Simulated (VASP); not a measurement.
# PrPb: structure and properties in VASP, part 2 of 5

Aim: relax PrPb, then compute properties on the relaxed cell. The cell is invented: it takes the structure of a Materials Project entry for DyZr (space group 187 there), with all of its atoms replaced by other elements, volume scaled by an estimate. It may not be a known or stable phase. Left out of this account: 2 further runs (phonons: its modes failed a check; relaxation: a spoilt try).

VASP 6.6.1, plane waves and PAW; the level of theory is named at each step.

Still holding for the runs below: The cell holds one magnetic atom, so no antiferromagnetic order fits into it. The k-mesh is coarse for a metal. Without U or exact exchange the f electrons of Pr come out too delocalised, which can shrink the cell and pin f bands at the Fermi level.

So far, moment of the cell, from the last line of the log (μB): step 2 (relaxing cell and atoms (LDA)) 2.63. The relaxed cell has a = 3.306, c = 5.586 Å (conventional setting).

**3. Second relaxation**

Level of this step: LDA, spin-polarised from a ferromagnetic start (one magnetic atom a cell); plane waves and PAW (Pb_d, Pr); invented cell (VASP).

The basis stayed that of the start cell while the cell moved. A rerun from the cell reached resets it; the error of the finite cutoff stays. The mesh changes with the cell too.

Input file INCAR:

```
SYSTEM = PrPb
PREC = Accurate
ENCUT = 440
EDIFF = 1E-06
NELM = 100
ISMEAR = 0
SIGMA = 0.05
LREAL = .FALSE.
ALGO = Normal
GGA = CA
NBANDS = 20
ISPIN = 2
MAGMOM = 0 2
LMAXMIX = 6
LORBIT = 11
LWAVE = .FALSE.
LCHARG = .FALSE.
IBRION = 2
NSW = 60
ISIF = 3
EDIFFG = -0.01
```

Input file POSCAR:

```
PrPb
1.0
    3.3063382239      0.0000000000      0.0000000000
   -1.6531691120      2.8633729914      0.0000000000
    0.0000000000      0.0000000000      5.5855829999
Pb Pr
1 1
Direct
    0.6666666700      0.3333333300      0.0000000000
    0.0000000000      0.0000000000      0.5000000000
```

Input file KPOINTS:

```
Automatic mesh
0
Gamma
7 7 4
0 0 0
```

Potentials, in the order of the species: Pb_d and Pr (PBE family, release 64).

Started as:

```
> mpirun -np 1 vasp_std
```

Output:

```text
[banner, memory and clock lines left out]
running    1 mpi-ranks, on    1 nodes
 distrk:  each k-point on    1 cores,    1 groups
 distr:  one band on    1 cores,    1 groups

 POSCAR found type information on POSCAR PbPr
 POSCAR found :  2 types and       2 ions
 [... a notice as in an earlier step ...]

 LDA part: xc-table for (Slater(with rela. corr.)+CA(PZ))
 , standard interpolation
 POSCAR, INCAR and KPOINTS ok, starting setup
 FFT: planning ... GRIDC
 FFT: planning ... GRID_SOFT
 FFT: planning ... GRID
 WAVECAR not read
 entering main loop
       N       E                     dE             d eps       ncg     rms          rms(c)
DAV:   1     0.270067861243E+03    0.27007E+03   -0.10653E+04  2136   0.236E+03
DAV:   2     0.247930139906E+02   -0.24527E+03   -0.23929E+03  2212   0.420E+02
DAV:   3    -0.106454526155E+02   -0.35438E+02   -0.33986E+02  2976   0.180E+02
DAV:   4    -0.137335554698E+02   -0.30881E+01   -0.29509E+01  3748   0.465E+01
DAV:   6    -0.297693136404E+02   -0.15769E+02   -0.23339E+02  2728   0.910E+01    0.646E+01
DAV:   7    -0.113133591683E+02    0.18456E+02   -0.45009E+01  3088   0.793E+01    0.259E+01
DAV:   8    -0.116658792622E+02   -0.35252E+00   -0.29839E+00  3500   0.149E+01    0.981E+00
DAV:   9    -0.111646289932E+02    0.50125E+00   -0.22005E+00  3572   0.196E+01    0.531E+00
DAV:  10    -0.111972351328E+02   -0.32606E-01   -0.96783E-02  2988   0.253E+00    0.419E+00
DAV:  11    -0.111989725695E+02   -0.17374E-02   -0.11843E-02  3580   0.948E-01    0.384E+00
DAV:  12    -0.111985635593E+02    0.40901E-03   -0.13717E-01  3404   0.512E+00    0.133E+00
DAV:  13    -0.111960389037E+02    0.25247E-02   -0.11142E-02  3340   0.948E-01    0.598E-01
DAV:  14    -0.111968609412E+02   -0.82204E-03   -0.65719E-03  3452   0.768E-01    0.481E-01
DAV:  15    -0.111962989322E+02    0.56201E-03   -0.13334E-03  3128   0.368E-01    0.244E-01
DAV:  16    -0.111964605788E+02   -0.16165E-03   -0.23930E-04  3584   0.221E-01    0.125E-01
DAV:  17    -0.111964785582E+02   -0.17979E-04   -0.14629E-04  3620   0.147E-01    0.111E-01
DAV:  18    -0.111964450756E+02    0.33483E-04   -0.92183E-05  3304   0.120E-01    0.460E-02
DAV:  19    -0.111964464863E+02   -0.14107E-05   -0.48030E-06  2596   0.177E-02    0.273E-02
DAV:  20    -0.111964466445E+02   -0.15824E-06   -0.21013E-06  1768   0.195E-02
   1 F= -.11196447E+02 E0= -.11191435E+02  d E =-.111964E+02  mag=     2.6456
 curvature:   0.00 expect dE= 0.000E+00 dE for cont linesearch  0.000E+00
 trial: gam= 0.00000 g(F)=  0.270E-45 g(S)=  0.103E-02 ort = 0.000E+00 (trialstep = 0.100E+01)
 search vector abs. value=  0.103E-02
 bond charge predicted
       N       E                     dE             d eps       ncg     rms          rms(c)
DAV:   1    -0.112846315803E+02   -0.88185E-01   -0.73321E-01  2816   0.160E+01    0.626E+00
DAV:   2    -0.127141398974E+02   -0.14295E+01   -0.10945E+01  3196   0.298E+01    0.269E+01
DAV:   3    -0.111752085717E+02    0.15389E+01   -0.29577E+00  3172   0.271E+01    0.111E+00
DAV:   4    -0.111935922972E+02   -0.18384E-01   -0.16249E-01  3064   0.278E+00    0.614E-01
DAV:   5    -0.111959575686E+02   -0.23653E-02   -0.17686E-02  3232   0.837E-01    0.945E-01
DAV:   6    -0.111962690105E+02   -0.31144E-03   -0.13505E-03  3100   0.234E-01    0.846E-01
DAV:   7    -0.111967589209E+02   -0.48991E-03   -0.86626E-04  3248   0.330E-01    0.616E-01
DAV:   8    -0.111969969533E+02   -0.23803E-03   -0.28587E-03  3344   0.756E-01    0.195E-01
DAV:   9    -0.111968155648E+02    0.18139E-03   -0.88650E-04  3316   0.347E-01    0.179E-01
DAV:  10    -0.111968479145E+02   -0.32350E-04   -0.14117E-04  3140   0.135E-01    0.525E-02
DAV:  11    -0.111968570184E+02   -0.91039E-05   -0.20144E-05  3352   0.436E-02    0.418E-02
DAV:  12    -0.111968559314E+02    0.10870E-05   -0.77321E-06  2696   0.249E-02    0.268E-02
DAV:  13    -0.111968548308E+02    0.11005E-05   -0.12840E-06  1508   0.195E-02    0.975E-03
DAV:  14    -0.111968558202E+02   -0.98936E-06   -0.59413E-07  1272   0.129E-02
   2 F= -.11196856E+02 E0= -.11191811E+02  d E =-.409176E-03  mag=     2.6429
[...]
3 F= -.11196872E+02 E0= -.11191831E+02  d E =-.425396E-03  mag=     2.6435
[...]
4 F= -.11196869E+02 E0= -.11191818E+02  d E =-.421920E-03  mag=     2.6428
[...]
5 F= -.11196871E+02 E0= -.11191830E+02  d E =-.424815E-03  mag=     2.6433
[...]
6 F= -.11196872E+02 E0= -.11191831E+02  d E =-.425242E-03  mag=     2.6435
[...]
7 F= -.11196952E+02 E0= -.11191921E+02  d E =-.796496E-04  mag=     2.6439
 trial-energy change:   -0.000080  1 .order   -0.000078   -0.000125   -0.000031
 step:   1.2925(harm=  1.2925)  dis= 0.00000  next Energy=   -11.196955 (dE=-0.834E-04)
 bond charge predicted
       N       E                     dE             d eps       ncg     rms          rms(c)
DAV:   1    -0.111970672740E+02   -0.11635E-03   -0.29123E-03  2668   0.109E+00    0.112E-01
DAV:   2    -0.111969477678E+02    0.11951E-03   -0.36096E-04  3272   0.278E-01    0.100E-01
DAV:   3    -0.111970013935E+02   -0.53626E-04   -0.21942E-04  3388   0.182E-01    0.139E-01
DAV:   4    -0.111969794136E+02    0.21980E-04   -0.68855E-05  3268   0.122E-01    0.591E-02
DAV:   5    -0.111969657918E+02    0.13622E-04   -0.31246E-05  2984   0.637E-02    0.336E-02
DAV:   6    -0.111969621440E+02    0.36477E-05   -0.16203E-05  2564   0.459E-02    0.270E-02
DAV:   7    -0.111969565600E+02    0.55841E-05   -0.11642E-05  2792   0.393E-02    0.584E-03
DAV:   8    -0.111969574793E+02   -0.91931E-06   -0.75684E-07  1240   0.920E-03
   8 F= -.11196957E+02 E0= -.11191925E+02  d E =-.855923E-04  mag=     2.6439
 curvature:  -0.70 expect dE=-0.218E-05 dE for cont linesearch -0.338E-07
 trial: gam=-0.02850 g(F)=  0.268E-43 g(S)=  0.312E-05 ort = 0.260E-05 (trialstep = 0.103E+01)
 search vector abs. value=  0.309E-05
 reached required accuracy - stopping structural energy minimisation
```

Elapsed: 4.2 min, on 1 MPI rank of Intel Xeon Platinum 8375C at 2.90GHz (Ice Lake), shared host; peak memory 0.19 GiB.

Parts of OUTCAR (step 3):

```text
  LATTYP: Found a hexagonal cell.
 ALAT       =     3.3063382239
 C/A-ratio  =     1.6893562067

The static configuration has the point symmetry D_3h.

 Found     24 irreducible k-points:

   k-points           NKPTS =     24   k-points in BZ     NKDIM =     24   number of bands    NBANDS=     20

   dimension x,y,z NGX =    24 NGY =   24 NGZ =   40
   dimension x,y,z NGXF=    48 NGYF=   48 NGZF=   80

   ENCUT  =  440.0 eV  32.34 Ry    5.69 a.u.   5.65  5.65  9.55*2*pi/ulx,y,z

   NELECT =      27.0000    total number of electrons

 E-fermi :   8.4174

 spin component 1
 k-point     1 :       0.0000    0.0000    0.0000
  band No.  band energies     occupation
    ...
     10      -2.8923      1.00000
     11       6.5791      1.00000
     12       6.7267      1.00000
     13       8.0509      1.00000
     14       8.3309      0.99278
     15       8.5004      0.00943
     16       8.5004      0.00943
     17       8.7171      0.00000
     18       8.7171      0.00000
     19       8.9864      0.00000
    ...

 k-point     2 :       0.1429    0.0000    0.0000
  band No.  band energies     occupation
    ...
     10      -2.4783      1.00000
     11       6.6580      1.00000
     12       7.2954      1.00000
     13       7.9455      1.00000
     14       8.3755      0.88203
     15       8.4740      0.05466
     16       8.5434      0.00018
     17       8.6686      0.00000
     18       8.7196      0.00000
     19       8.7705      0.00000
    ...

 k-point     3 :       0.2857    0.0000    0.0000
  band No.  band energies     occupation
    ...
     10      -1.2718      1.00000
     11       6.3681      1.00000
     12       6.9901      1.00000
     13       8.2714      0.99998
     14       8.3311      0.99265
     15       8.4893      0.02088
     16       8.5570      0.00004
     17       8.5614      0.00002
     18       8.6500      0.00000
     19       8.6918      0.00000
    ...

 k-point     4 :       0.4286    0.0000    0.0000
  band No.  band energies     occupation
    ...
     11       4.8499      1.00000
     12       6.0331      1.00000
     13       6.9843      1.00000
     14       8.2324      1.00000
     15       8.4010      0.67792
     16       8.4870      0.02441
     17       8.6542      0.00000
     18       8.6556      0.00000
     19       8.7499      0.00000
     20       8.8404      0.00000

  Total        0.0059135      0.0059135      0.0077092     -0.0000000      0.0000000      0.0000000
  in kB        0.1804012      0.1804013      0.2351840     -0.0000000      0.0000000      0.0000000
  external PRESSURE =       0.1986622 kB  Pullay stress =       0.0000000 kB

  energy-cutoff  :      440.00
  volume of cell :       52.52
      direct lattice vectors                 reciprocal lattice vectors
     3.293752350  0.000000000 -0.000000000     0.303605096  0.175286478  0.000000000
    -1.646876175  2.852473304  0.000000000    -0.000000000  0.350572957  0.000000000
    -0.000000000 -0.000000000  5.589857475     0.000000000 -0.000000000  0.178895438

 POSITION                                       TOTAL-FORCE (eV/Angst)
 -----------------------------------------------------------------------------------
      1.64688      0.95082     -0.00000         0.000000     -0.000000      0.000000
     -0.00000     -0.00000      2.79493        -0.000000      0.000000     -0.000000
 -----------------------------------------------------------------------------------
    total drift:                               -0.000011      0.000007      0.000000

  FREE ENERGIE OF THE ION-ELECTRON SYSTEM (eV)
  ---------------------------------------------------
  free  energy   TOTEN  =       -11.1969574793 eV

  energy  without entropy=      -11.1868916517  energy(sigma->0) =      -11.19192457

 total charge
# of ion       s       p       d       f       tot
--------------------------------------------------
    1        1.313   0.990   9.808   0.000  12.110
    2        1.965   5.242   0.718   2.150  10.075
--------------------------------------------------
tot          3.278   6.232  10.526   2.150  22.186

 magnetization (x)
# of ion       s       p       d       f       tot
--------------------------------------------------
    1       -0.002   0.001   0.005   0.000   0.004
    2        0.002  -0.016   0.156   2.024   2.167
--------------------------------------------------
tot          0.000  -0.015   0.161   2.024   2.171

[... 2 parts as in an earlier step ...]

[... 11 further parts left out ...]
```

The steps of the relaxation:

```tsv
step	energy less that of the first step (eV)	largest force (eV/Å)	pressure (GPa)	volume (Å³)
1	0.0000	0.0000	-0.34	52.88
2	-0.0004	0.0000	0.14	52.45
3	-0.0004	0.0000	-0.06	52.53
4	-0.0004	0.0000	0.09	52.49
5	-0.0004	0.0000	0.11	52.51
6	-0.0004	0.0000	0.03	52.52
7	-0.0005	0.0000	0.07	52.52
8	-0.0005	0.0000	0.02	52.52
```

```tsv
conventional cell, symmetrised	before	after	change
a (Å)	3.306	3.294	-0.4 %
b (Å)	3.306	3.294	-0.4 %
c (Å)	5.586	5.590	+0.1 %
volume (Å³/atom)	26.44	26.26	-0.7 %
```

The relaxed structure:

```xyz
2
Lattice="3.2938 0.0000 0.0000 -1.6469 2.8525 0.0000 0.0000 0.0000 5.5899" Properties=species:S:1:pos:R:3 pbc="T T T"
Pb    1.6469    0.9508    0.0000
Pr    0.0000    0.0000    2.7949
```

This step gave:

| Item | Value |
| --- | --- |
| irreducible k-points | 24 |
| free energy (TOTEN) | -11.20 eV |
| energy at zero smearing | -11.19 eV |
| Fermi energy | 8.417 eV |
| pressure | 0.01987 GPa |
| moment of the cell, from the last line of the log | 2.644 μB |
| SCF cycles over all ionic steps | 82 |

It ends with forces that vanish by symmetry and a pressure of 0.02 GPa.

(Continued in part 3 of 5.)

[Lines on the potential files, build, host, timing and source positions are cut from VASP's logs without a mark.]

[Logs are printed without paths, hosts, clocks, repeated set-up lines and the standing remarks that a program may print on its own settings, such as how far it seeks lower states.]

[Hosts, paths, dates, database ids (printed as entryN), source tags and the programs' standing remarks are cut or masked in the printed files.]

[A measured line is paired with the nearest computed mode of its activity, which favours agreement.]

[In band tables of VASP the shares of atoms and orbitals are scaled to a sum of 1 inside the atoms' spheres.]
